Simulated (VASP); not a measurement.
```
CELL_PARAMETERS angstrom
      4.62579     0.00000     0.00000
      0.00000     4.62579     0.00000
      0.00000     0.00000     4.62579
ATOMIC_POSITIONS crystal
  Cs 0.00000 0.00000 0.00000
  I  0.50000 0.50000 0.50000
```

Method: PBE GGA with D4 dispersion, VASP's PBE PAW potentials (set 64) (plane waves; VASP). Numerical set-up: 520 eV cut-off, 6×6×6 Γ-centred mesh, Gaussian smearing of 0.050 eV, potentials Cs_sv I.

The job: CsI (CsCl type), 2 atoms, PBE-D4, static run, 520 eV, 6×6×6 Γ-centred mesh. Roughly how much core time does it take on a busy server core?

About 30 core-seconds (one run on a shared machine, a rough figure). It had 20 irreducible k-points, 12 bands, up to 2688 plane waves and 13 electronic steps.

The compound is CsI in the CsCl type structure. This cell is one point of a volume scan, at 1.03 of the reference volume.
